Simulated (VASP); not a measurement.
Level of theory: PBEsol GGA, VASP's PBE PAW potentials (set 64) (plane waves; VASP).

VASP ran on this input.

### KPOINTS
```
Automatic mesh
0
Gamma
5 5 5
0 0 0
```

**INCAR**
```
ALGO  =  Normal
EDIFF  =  1E-6
ENCUT  =  300
GGA  =  PS
ISIF  =  2
ISMEAR  =  -1
ISPIN  =  2
LASPH  =  T
LCHARG  =  F
LMAXMIX  =  6
LORBIT  =  11
LREAL  =  F
LWAVE  =  F
MAGMOM  =  1.0 0.0 0.0 0.0
NELM  =  100
PREC  =  Accurate
SIGMA  =  0.1
SYSTEM  =  CeIn3
```

**POSCAR**
```
CeIn3
1
    4.6907400000     0.0000000000     0.0000000000
    0.0000000000     4.6907400000     0.0000000000
    0.0000000000     0.0000000000     4.6907400000
Ce In
1 3
Direct
 -0.0023900000  -0.0016700000  -0.0014510000
 -0.0063320000   0.5058460000   0.5014960000
  0.5053380000  -0.0083300000   0.4939200000
  0.5033840000   0.5041550000   0.0060350000
```

POTCAR, in this order: Ce In_d (PBE.64 set). Program: vasp_std.

Output

File OSZICAR:
```
       N       E                     dE             d eps       ncg     rms          rms(c)
DAV:   1     0.431507631102E+03    0.43151E+03   -0.17056E+04  7812   0.157E+03
DAV:   2     0.534128831299E+02   -0.37809E+03   -0.36663E+03  7898   0.379E+02
DAV:   3    -0.133043593386E+02   -0.66717E+02   -0.65399E+02 10410   0.173E+02
DAV:   4    -0.175778337690E+02   -0.42735E+01   -0.38270E+01 10437   0.440E+01
DAV:   5    -0.178837658646E+02   -0.30593E+00   -0.30364E+00 14389   0.834E+00    0.681E+00
DAV:   6    -0.174509643336E+02    0.43280E+00   -0.18457E+00 10814   0.119E+01    0.383E+00
DAV:   7    -0.178054284422E+02   -0.35446E+00   -0.39067E+00 11146   0.650E+00    0.101E+01
DAV:   8    -0.173479660767E+02    0.45746E+00   -0.33478E+00 11245   0.679E+00    0.159E+00
DAV:   9    -0.173677518115E+02   -0.19786E-01   -0.30371E-01 11291   0.185E+00    0.105E+00
DAV:  10    -0.173594151954E+02    0.83366E-02   -0.44603E-02 13735   0.950E-01    0.177E-01
DAV:  11    -0.173604377327E+02   -0.10225E-02   -0.91295E-03 12240   0.324E-01    0.384E-01
DAV:  12    -0.173599712499E+02    0.46648E-03   -0.18274E-03 13307   0.165E-01    0.247E-01
DAV:  13    -0.173597491347E+02    0.22212E-03   -0.10545E-03 11838   0.951E-02    0.677E-02
DAV:  14    -0.173597382091E+02    0.10926E-04   -0.17029E-04 10964   0.331E-02    0.290E-02
DAV:  15    -0.173597455539E+02   -0.73448E-05   -0.60934E-05  8984   0.135E-02    0.132E-02
DAV:  16    -0.173597480926E+02   -0.25387E-05   -0.39153E-05  7093   0.820E-03    0.450E-03
DAV:  17    -0.173597511117E+02   -0.30191E-05   -0.31037E-05  5913   0.506E-03    0.263E-03
DAV:  18    -0.173597538820E+02   -0.27703E-05   -0.28118E-05  5229   0.414E-03    0.918E-04
DAV:  19    -0.173597561743E+02   -0.22923E-05   -0.22647E-05  5215   0.342E-03    0.657E-04
DAV:  20    -0.173597577755E+02   -0.16012E-05   -0.16070E-05  5061   0.293E-03    0.400E-04
DAV:  21    -0.173597597274E+02   -0.19519E-05   -0.19443E-05  5019   0.256E-03    0.411E-04
DAV:  22    -0.173597607353E+02   -0.10080E-05   -0.10055E-05  4865   0.208E-03    0.446E-04
DAV:  23    -0.173597612683E+02   -0.53296E-06   -0.53284E-06  4872   0.186E-03
   1 F= -.17359761E+02 E0= -.17255231E+02  d E =-.209061E+00  mag=     0.6233
```

### OUTCAR
```
------------------------ aborting loop because EDIFF is reached ----------------------------------------
  FORCE on cell =-STRESS in cart. coord.  units (eV):
  Direction    XX          YY          ZZ          XY          YZ          ZX
  --------------------------------------------------------------------------------------
  Total       -1.8278838     -1.8177450     -1.8206893     -0.0180075      0.0320383     -0.0010704
  in kB      -28.3749480    -28.2175605    -28.2632660     -0.2795373      0.4973431     -0.0166167
  external PRESSURE =     -28.2852582 kB  Pullay stress =       0.0000000 kB
  volume of cell :      103.21
      direct lattice vectors                 reciprocal lattice vectors
     4.690740000  0.000000000  0.000000000     0.213185979  0.000000000  0.000000000
     0.000000000  4.690740000  0.000000000     0.000000000  0.213185979  0.000000000
     0.000000000  0.000000000  4.690740000     0.000000000  0.000000000  0.213185979
 POSITION                                       TOTAL-FORCE (eV/Angst)
 -----------------------------------------------------------------------------------
      4.67953      4.68291      4.68393         0.184999      0.182762     -0.023304
      4.66104      2.37279      2.35239         0.110445     -0.174332     -0.004758
      2.37041      4.65167      2.31685        -0.163717      0.138961      0.114611
      2.36124      2.36486      0.02831        -0.131726     -0.147391     -0.086550
 -----------------------------------------------------------------------------------
    total drift:                                0.002118      0.002148      0.000230
  FREE ENERGIE OF THE ION-ELECTRON SYSTEM (eV)
  ---------------------------------------------------
  free  energy   TOTEN  =       -17.3597612683 eV

  energy  without entropy=      -17.1506999816  energy(sigma->0) =      -17.25523062

 total charge

# of ion       s       p       d       f       tot
--------------------------------------------------
    1        1.984   5.678   0.936   0.985   9.582
    2        0.934   0.643   9.835   0.000  11.412
    3        0.934   0.644   9.835   0.000  11.413
    4        0.934   0.643   9.835   0.000  11.412
--------------------------------------------------
tot          4.787   7.608  30.440   0.985  43.820

 magnetization (x)

# of ion       s       p       d       f       tot
--------------------------------------------------
    1       -0.002  -0.002   0.018   0.571   0.586
    2       -0.004   0.002   0.000   0.000  -0.002
    3       -0.004   0.002   0.000   0.000  -0.002
    4       -0.004   0.002   0.000   0.000  -0.002
--------------------------------------------------
tot         -0.013   0.004   0.019   0.571   0.581
```
(Selected blocks of OUTCAR.)

At this cut-off the stress carries a Pulay error, which pulls relaxed volumes low.

The structure comes from a measured CeIn3 entry (Pm-3m) of the Crystallography Open Database, whose conditions weren't checked. The cell was not relaxed at this level, atoms are displaced from their ideal sites. With one Ce per cell the run can only be ferromagnetic, whereas real CeIn3 orders antiferromagnetically at low temperature. VASP warned that the highest band is occupied, so more bands are needed.
